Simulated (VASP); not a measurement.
# Sb2Au: phonons from a supercell, part 2 of 3

How does the lattice of Sb2Au vibrate? The start is a cell from a database of measured crystal structures.

VASP 6.6.1; PBEsol; plane waves and PAW (Au, Sb).

So far. Step 2 (Relax the host): The run ended after 3 ionic steps, 0.063 eV below its first step, once forces and stress met EDIFFG = -0.02. Step 3 (Relax the host again, on a new basis): The start already met the threshold, so nothing moved. The relaxed cell has a = 6.776 Å (conventional setting).

### 4. Tight relaxation

Force constants are second derivatives, so residual forces and stress must first be far smaller than in an ordinary relaxation. Smearing and mesh differ from the relaxation before, which can move the cell too.

The input, INCAR:

```
SYSTEM = Sb2Au
PREC = Accurate
ENCUT = 350
EDIFF = 1E-08
NELM = 120
ISMEAR = 1
SIGMA = 0.2
LREAL = .FALSE.
ALGO = Fast
GGA = PS
NBANDS = 16
LORBIT = 11
LWAVE = .FALSE.
LCHARG = .FALSE.
KPAR = 4
IBRION = 1
NSW = 30
ISIF = 3
EDIFFG = -0.002
POTIM = 0.4
```

The input, POSCAR:

```
Sb2Au
1.0
    0.0000000000      3.3880574113      3.3880574113
    3.3880574113      0.0000000000      3.3880574113
    3.3880574113      3.3880574113      0.0000000000
Au Sb
1 2
Direct
    0.0000000000      0.0000000000      0.0000000000
    0.7500000000      0.7500000000      0.7500000000
    0.2500000000      0.2500000000      0.2500000000
```

The input, KPOINTS:

```
Automatic mesh
0
Gamma
9 9 9
0 0 0
```

Potentials, in the order of the species: Au and Sb (PBE family, release 64).

Run with:

```sh
$ mpirun -np 4 vasp_std
```

Log:

```text
[... set-up lines as in an earlier step ...]
 entering main loop
       N       E                     dE             d eps       ncg     rms          rms(c)
DAV:   1     0.817338873870E+02    0.81734E+02   -0.64965E+03  1144   0.768E+02
DAV:   2    -0.107999237751E+02   -0.92534E+02   -0.89287E+02  1456   0.172E+02
DAV:   3    -0.135730003488E+02   -0.27731E+01   -0.27610E+01  1256   0.341E+01
DAV:   4    -0.135941257141E+02   -0.21125E-01   -0.21123E-01  1480   0.338E+00
DAV:   5    -0.135944414114E+02   -0.31570E-03   -0.31570E-03  1328   0.376E-01    0.759E+00
RMM:   6    -0.129662998926E+02    0.62814E+00   -0.33948E+00  1120   0.114E+01    0.615E+00
RMM:   7    -0.128976694439E+02    0.68630E-01   -0.16227E-01  1120   0.263E+00    0.331E+00
RMM:   8    -0.128831196823E+02    0.14550E-01   -0.45520E-02  1120   0.115E+00    0.301E-01
RMM:   9    -0.128799423443E+02    0.31773E-02   -0.99615E-03  1123   0.693E-01    0.132E-01
RMM:  10    -0.128799918508E+02   -0.49507E-04   -0.10981E-03  1139   0.209E-01    0.691E-02
RMM:  11    -0.128799431873E+02    0.48664E-04   -0.11058E-03  1122   0.201E-01    0.447E-02
RMM:  12    -0.128799153468E+02    0.27841E-04   -0.16230E-04  1147   0.893E-02    0.151E-02
RMM:  13    -0.128799168046E+02   -0.14578E-05   -0.18611E-05  1145   0.295E-02    0.105E-02
RMM:  14    -0.128799165020E+02    0.30257E-06   -0.29992E-06  1139   0.123E-02    0.541E-03
RMM:  15    -0.128799166110E+02   -0.10902E-06   -0.10347E-06  1122   0.685E-03    0.126E-03
RMM:  16    -0.128799166323E+02   -0.21248E-07   -0.18539E-07  1054   0.292E-03    0.946E-04
RMM:  17    -0.128799166345E+02   -0.22267E-08   -0.44938E-08   827   0.135E-03
   1 F= -.12879917E+02 E0= -.12879770E+02  d E =-.128799E+02
 BRION: g(F)=  0.483E-46 g(S)=  0.915E-03
 bond charge predicted
       N       E                     dE             d eps       ncg     rms          rms(c)
DAV:   1    -0.128865570959E+02   -0.66405E-02   -0.10174E-01  1232   0.287E+00    0.539E-01
RMM:   2    -0.128805631841E+02    0.59939E-02   -0.22293E-02  1120   0.998E-01    0.261E-01
RMM:   3    -0.128802252403E+02    0.33794E-03   -0.92060E-04  1120   0.195E-01    0.133E-01
RMM:   4    -0.128801199596E+02    0.10528E-03   -0.47337E-04  1120   0.110E-01    0.269E-02
RMM:   5    -0.128801230868E+02   -0.31272E-05   -0.64956E-05  1123   0.468E-02    0.245E-02
RMM:   6    -0.128801222688E+02    0.81801E-06   -0.10704E-05  1141   0.233E-02    0.741E-03
RMM:   7    -0.128801216244E+02    0.64440E-06   -0.26369E-06  1133   0.103E-02    0.488E-03
RMM:   8    -0.128801212480E+02    0.37636E-06   -0.33389E-07  1146   0.405E-03    0.292E-03
RMM:   9    -0.128801214184E+02   -0.17040E-06   -0.13677E-07  1099   0.205E-03    0.175E-03
RMM:  10    -0.128801214046E+02    0.13841E-07   -0.20314E-08   786   0.950E-04    0.155E-03
RMM:  11    -0.128801213778E+02    0.26794E-07   -0.40291E-09   657   0.435E-04    0.107E-03
RMM:  12    -0.128801213286E+02    0.49159E-07   -0.23284E-09   602   0.283E-04    0.385E-05
RMM:  13    -0.128801213296E+02   -0.10184E-08   -0.19370E-10   319   0.138E-04
   2 F= -.12880121E+02 E0= -.12879962E+02  d E =-.204695E-03
 BRION: g(F)=  0.982E-47 g(S)=  0.312E-03 retain N=  1 mean eig= 0.63
 eig:   0.632
 bond charge predicted
       N       E                     dE             d eps       ncg     rms          rms(c)
DAV:   1    -0.128810886067E+02   -0.96728E-03   -0.13794E-02  1264   0.106E+00    0.201E-01
RMM:   2    -0.128802781908E+02    0.81042E-03   -0.29473E-03  1120   0.363E-01    0.972E-02
RMM:   3    -0.128802332505E+02    0.44940E-04   -0.11992E-04  1120   0.704E-02    0.508E-02
RMM:   4    -0.128802160880E+02    0.17162E-04   -0.63744E-05  1120   0.411E-02    0.105E-02
RMM:   5    -0.128802162214E+02   -0.13344E-06   -0.81352E-06  1124   0.164E-02    0.815E-03
RMM:   6    -0.128802159257E+02    0.29568E-06   -0.13912E-06  1140   0.823E-03    0.298E-03
RMM:   7    -0.128802159691E+02   -0.43354E-07   -0.29983E-07  1147   0.364E-03    0.156E-03
RMM:   8    -0.128802160728E+02   -0.10370E-06   -0.56956E-08  1001   0.150E-03    0.506E-04
RMM:   9    -0.128802160444E+02    0.28392E-07   -0.16753E-08   734   0.796E-04    0.386E-04
RMM:  10    -0.128802160414E+02    0.30254E-08   -0.25931E-09   630   0.349E-04
   3 F= -.12880216E+02 E0= -.12880062E+02  d E =-.947117E-04
 BRION: g(F)=  0.174E-46 g(S)=  0.296E-07 retain N=  1 mean eig= 0.63
 eig:   0.626
 reached required accuracy - stopping structural energy minimisation
```

The job ended after 11 s (4 MPI ranks of Intel Xeon 6975P-C (Granite Rapids), shared host; peak memory 0.7 GiB).

Parts of OUTCAR (step 4):

```text
The static configuration has the point symmetry O_h .

 Found     35 irreducible k-points:

   k-points           NKPTS =     35   k-points in BZ     NKDIM =     35   number of bands    NBANDS=     16

   NELECT =      21.0000    total number of electrons

 E-fermi :   7.8704

 k-point     1 :       0.0000    0.0000    0.0000
  band No.  band energies     occupation
    ...
      6       2.8657      2.00000
      7       2.8657      2.00000
      8       7.6667      2.05386
      9       7.6667      2.05386
     10       7.6667      2.05386
     11       8.5333     -0.00003
     12       8.5333     -0.00003
     13       8.5333     -0.00003
     14       9.2502     -0.00000
     15      10.6205     -0.00000
    ...

 k-point     2 :       0.1111    0.0000    0.0000
  band No.  band energies     occupation
    ...
      6       2.8499      2.00000
      7       2.8499      2.00000
      8       6.5313      2.00000
      9       7.3405      2.00116
     10       7.3405      2.00116
     11       8.1376     -0.06765
     12       8.5587     -0.00001
     13       8.5587     -0.00001
     14      10.0463     -0.00000
     15      10.9027     -0.00000
    ...

  Total       -0.0008757     -0.0008757     -0.0008757     -0.0000000     -0.0000000      0.0000000
  in kB       -0.0181049     -0.0181049     -0.0181049     -0.0000000     -0.0000000      0.0000000
  external PRESSURE =      -0.0181049 kB  Pullay stress =       0.0000000 kB

  energy-cutoff  :      350.00
  volume of cell :       77.49
      direct lattice vectors                 reciprocal lattice vectors
    -0.000000000  3.383815970  3.383815970    -0.147762173  0.147762173  0.147762173
     3.383815970 -0.000000000  3.383815970     0.147762173 -0.147762173  0.147762173
     3.383815970  3.383815970  0.000000000     0.147762173  0.147762173 -0.147762173

 POSITION                                       TOTAL-FORCE (eV/Angst)
 -----------------------------------------------------------------------------------
      0.00000      0.00000      0.00000        -0.000000     -0.000000      0.000000
      5.07572      5.07572      5.07572         0.000000      0.000000      0.000000
      1.69191      1.69191      1.69191        -0.000000     -0.000000     -0.000000
 -----------------------------------------------------------------------------------
    total drift:                                0.000000     -0.000000     -0.000000

  FREE ENERGIE OF THE ION-ELECTRON SYSTEM (eV)
  ---------------------------------------------------
  free  energy   TOTEN  =       -12.8802160414 eV

  energy  without entropy=      -12.8797532334  energy(sigma->0) =      -12.88006177

 total charge
# of ion       s       p       d       tot
------------------------------------------
    1        0.607   0.407   8.665   9.679
    2        1.269   1.046   0.039   2.353
    3        1.269   1.046   0.039   2.353
--------------------------------------------------
tot          3.144   2.498   8.743  14.386

[... 6 parts as in an earlier step ...]

[... 6 further parts left out ...]
```

CONTCAR:

```
Sb2Au
   1.00000000000000
    -0.0000000000000000    3.3838159704048190    3.3838159704048190
     3.3838159704048190   -0.0000000000000000    3.3838159704048190
     3.3838159704048190    3.3838159704048190    0.0000000000000000
  Au              Sb
     1     2
Direct
     0.0000000000000000   -0.0000000000000000    0.0000000000000000
     0.7500000000000000    0.7500000000000000    0.7500000000000000
     0.2500000000000000    0.2500000000000000    0.2500000000000000
```

The steps of the relaxation:

```tsv
step	energy less that of the first step (eV)	largest force (eV/Å)	pressure (GPa)	volume (Å³)
1	0.0000	0.0000	-0.32	77.78
2	-0.0002	0.0000	0.19	77.32
3	-0.0003	0.0000	0.00	77.49
```

```tsv
conventional cell, symmetrised	before	after	change
a (Å)	6.776	6.768	-0.1 %
b (Å)	6.776	6.768	-0.1 %
c (Å)	6.776	6.768	-0.1 %
volume (Å³/atom)	25.93	25.83	-0.4 %
```

Final coordinates:

```xyz
3
Lattice="0.0000 3.3838 3.3838 3.3838 0.0000 3.3838 3.3838 3.3838 0.0000" Properties=species:S:1:pos:R:3 pbc="T T T"
Au    0.0000    0.0000    0.0000
Sb    5.0757    5.0757    5.0757
Sb    1.6919    1.6919    1.6919
```

This step gave:

* electronic cycles: 40
* free energy (TOTEN): -12.88 eV
* energy at zero smearing: -12.88 eV
* Fermi energy: 7.870 eV
* pressure: -0.001810 GPa

The run ended after 3 ionic steps, 0.000 eV below its first step, once forces and stress met EDIFFG = -0.002.

### 5. Force constants in the supercell

System of this step: Sb2Au. Symmetry: Fm-3m, No. 225, cubic system. The conventional cell has a = 6.768 Å, b = 6.768 Å, c = 6.768 Å, α = 90.00°, β = 90.00°, γ = 90.00°. Nearest to Au lie 8 Sb at 2.93 Å. Nearest to Sb lie 4 Au at 2.93 Å. Farther neighbours are not listed.

Each independent atom is moved by 0.015 Å both ways; the forces give the force constants out to half the supercell.

The input, INCAR:

```
SYSTEM = Sb2Au
PREC = Accurate
ENCUT = 350
EDIFF = 1E-07
NELM = 120
ISMEAR = 1
SIGMA = 0.2
LREAL = .FALSE.
ALGO = Fast
GGA = PS
NBANDS = 108
LWAVE = .FALSE.
LCHARG = .FALSE.
KPAR = 4
IBRION = 6
NSW = 1
NFREE = 2
POTIM = 0.015
ISIF = 0
ADDGRID = .TRUE.
```

The input, POSCAR:

```
Sb2Au
1.0
    0.0000000000      6.7676319408      6.7676319408
    6.7676319408      0.0000000000      6.7676319408
    6.7676319408      6.7676319408      0.0000000000
Au Sb
8 16
Direct
    0.0000000000      0.0000000000      0.0000000000
    0.0000000000      0.0000000000      0.5000000000
    0.0000000000      0.5000000000      0.0000000000
    0.0000000000      0.5000000000      0.5000000000
    0.5000000000      0.0000000000      0.0000000000
    0.5000000000      0.0000000000      0.5000000000
    0.5000000000      0.5000000000      0.0000000000
    0.5000000000      0.5000000000      0.5000000000
    0.3750000000      0.3750000000      0.3750000000
    0.3750000000      0.3750000000      0.8750000000
    0.3750000000      0.8750000000      0.3750000000
    0.3750000000      0.8750000000      0.8750000000
    0.8750000000      0.3750000000      0.3750000000
    0.8750000000      0.3750000000      0.8750000000
    0.8750000000      0.8750000000      0.3750000000
    0.8750000000      0.8750000000      0.8750000000
    0.1250000000      0.1250000000      0.1250000000
    0.1250000000      0.1250000000      0.6250000000
    0.1250000000      0.6250000000      0.1250000000
    0.1250000000      0.6250000000      0.6250000000
    0.6250000000      0.1250000000      0.1250000000
    0.6250000000      0.1250000000      0.6250000000
    0.6250000000      0.6250000000      0.1250000000
    0.6250000000      0.6250000000      0.6250000000
```

The input, KPOINTS:

```
Automatic mesh
0
Gamma
4 4 4
0 0 0
```

Run with:

```sh
$ mpirun -np 4 vasp_std
```

Log:

```text
[banner, memory and clock lines left out]
running    4 mpi-ranks, on    1 nodes
 distrk:  each k-point on    1 cores,    4 groups
 distr:  one band on    1 cores,    1 groups

 POSCAR found type information on POSCAR AuSb
 POSCAR found :  2 types and      24 ions
|                                                                             |
|               ----> ADVICE to this user running VASP <----                  |
|                                                                             |
|     You have a (more or less) 'large supercell' and for larger cells it     |
|     might be more efficient to use real-space projection operators.         |
|     Therefore, try LREAL= Auto in the INCAR file.                           |
|     Mind: For very accurate calculation, you might also keep the            |
|     reciprocal projection scheme (i.e. LREAL=.FALSE.).                      |
|                                                                             |

 [... a notice as in an earlier step ...]

 LDA part: xc-table for (Slater+PW92), standard interpolation
 POSCAR, INCAR and KPOINTS ok, starting setup
 FFT: planning ... GRIDC
 FFT: planning ... GRID_SOFT
 FFT: planning ... GRID
 WAVECAR not read
 entering main loop
       N       E                     dE             d eps       ncg     rms          rms(c)
DAV:   1     0.814295159732E+03    0.81430E+03   -0.51741E+04  1728   0.959E+02
DAV:   2    -0.432864021471E+02   -0.85758E+03   -0.80563E+03  1940   0.212E+02
DAV:   3    -0.106882711831E+03   -0.63596E+02   -0.61158E+02  2048   0.562E+01
DAV:   4    -0.108738603953E+03   -0.18559E+01   -0.18293E+01  2040   0.918E+00
DAV:   5    -0.108789842179E+03   -0.51238E-01   -0.51099E-01  2224   0.157E+00    0.216E+01
RMM:   6    -0.103645865275E+03    0.51440E+01   -0.32484E+01  1728   0.142E+01    0.179E+01
RMM:   7    -0.103232962344E+03    0.41290E+00   -0.18592E+00  1733   0.332E+00    0.997E+00
RMM:   8    -0.103094406104E+03    0.13856E+00   -0.60679E-01  1728   0.166E+00    0.103E+00
RMM:   9    -0.103068649983E+03    0.25756E-01   -0.16181E-01  1735   0.105E+00    0.421E-01
RMM:  10    -0.103071611677E+03   -0.29617E-02   -0.29749E-02  1863   0.328E-01    0.192E-01
RMM:  11    -0.103072556591E+03   -0.94491E-03   -0.15446E-02  1742   0.247E-01    0.263E-01
RMM:  12    -0.103071867058E+03    0.68953E-03   -0.29205E-03  1733   0.139E-01    0.287E-02
RMM:  13    -0.103071906859E+03   -0.39801E-04   -0.57446E-04  1778   0.518E-02    0.404E-02
RMM:  14    -0.103071909487E+03   -0.26279E-05   -0.10247E-04  1892   0.214E-02    0.193E-02
RMM:  15    -0.103071912548E+03   -0.30610E-05   -0.17789E-05  1807   0.944E-03    0.591E-03
RMM:  16    -0.103071912770E+03   -0.22242E-06   -0.36064E-06  1844   0.384E-03    0.466E-03
RMM:  17    -0.103071912447E+03    0.32321E-06   -0.51293E-07  1282   0.154E-03    0.134E-03
RMM:  18    -0.103071912449E+03   -0.16116E-08   -0.11514E-07  1083   0.798E-04
   1 F= -.10307191E+03 E0= -.10307475E+03  d E =0.852280E-02
 Found     2 degrees of freedom:
 Finite differences POTIM= 0.01500 DOF=   2
 bond charge predicted
       N       E                     dE             d eps       ncg     rms          rms(c)
DAV:   1    -0.103070245570E+03    0.16669E-02   -0.14311E+00  3008   0.267E+00    0.650E-02
RMM:   2    -0.103071419529E+03   -0.11740E-02   -0.11775E-02  2813   0.362E-01    0.401E-02
RMM:   3    -0.103071584046E+03   -0.16452E-03   -0.19949E-03  2866   0.141E-01    0.385E-02
RMM:   4    -0.103071569496E+03    0.14549E-04   -0.37116E-04  2954   0.562E-02    0.281E-02
RMM:   5    -0.103071565263E+03    0.42334E-05   -0.34955E-04  2809   0.472E-02    0.247E-02
RMM:   6    -0.103071547257E+03    0.18006E-04   -0.53803E-05  2786   0.174E-02    0.463E-03
RMM:   7    -0.103071554222E+03   -0.69647E-05   -0.70215E-05  2817   0.187E-02    0.145E-02
RMM:   8    -0.103071548221E+03    0.60007E-05   -0.13116E-05  2767   0.857E-03    0.521E-03
RMM:   9    -0.103071547868E+03    0.35246E-06   -0.38605E-06  2668   0.480E-03    0.144E-03
RMM:  10    -0.103071547922E+03   -0.54004E-07   -0.10458E-06  2415   0.257E-03    0.868E-04
RMM:  11    -0.103071548019E+03   -0.96825E-07   -0.44812E-07  2017   0.159E-03
   2 F= -.10307155E+03 E0= -.10307439E+03  d E =0.851956E-02
[...]
3 F= -.10307155E+03 E0= -.10307439E+03  d E =0.851957E-02
[...]
4 F= -.10307147E+03 E0= -.10307430E+03  d E =0.850989E-02
 Finite differences progress:
  Degree of freedom:   2/  2
  Displacement:        1/  2
  Total:               3/  4
 bond charge predicted
       N       E                     dE             d eps       ncg     rms          rms(c)
DAV:   1    -0.103071013897E+03    0.45319E-03   -0.16839E-01  3888   0.937E-01    0.111E-01
RMM:   2    -0.103071382030E+03   -0.36813E-03   -0.51086E-03  3888   0.155E-01    0.795E-02
RMM:   3    -0.103071449783E+03   -0.67753E-04   -0.76479E-04  4000   0.620E-02    0.332E-02
RMM:   4    -0.103071464312E+03   -0.14529E-04   -0.15974E-04  4206   0.273E-02    0.145E-02
RMM:   5    -0.103071466511E+03   -0.21991E-05   -0.28487E-05  4198   0.127E-02    0.372E-03
RMM:   6    -0.103071467025E+03   -0.51344E-06   -0.61809E-06  4359   0.569E-03    0.243E-03
RMM:   7    -0.103071467078E+03   -0.53522E-07   -0.99364E-07  3230   0.237E-03
   5 F= -.10307147E+03 E0= -.10307430E+03  d E =0.850989E-02
 Finite differences progress:
  Degree of freedom:   2/  2
  Displacement:        2/  2
  Total:               4/  4
```

The job ended after 8.2 min (4 MPI ranks; peak memory 5.3 GiB).

(Part 2 of 3 ends here.)

[Lines on the potential files, build, host, timing and source positions are cut from VASP's logs without a mark.]

[Logs are printed without paths, hosts, clocks, repeated set-up lines and the standing remarks that a program may print on its own settings, such as how far it seeks lower states.]

[Hosts, paths, dates, database ids (printed as entryN), source tags and the programs' standing remarks are cut or masked in the printed files.]

[Runs that stopped without an error message from VASP are left out.]
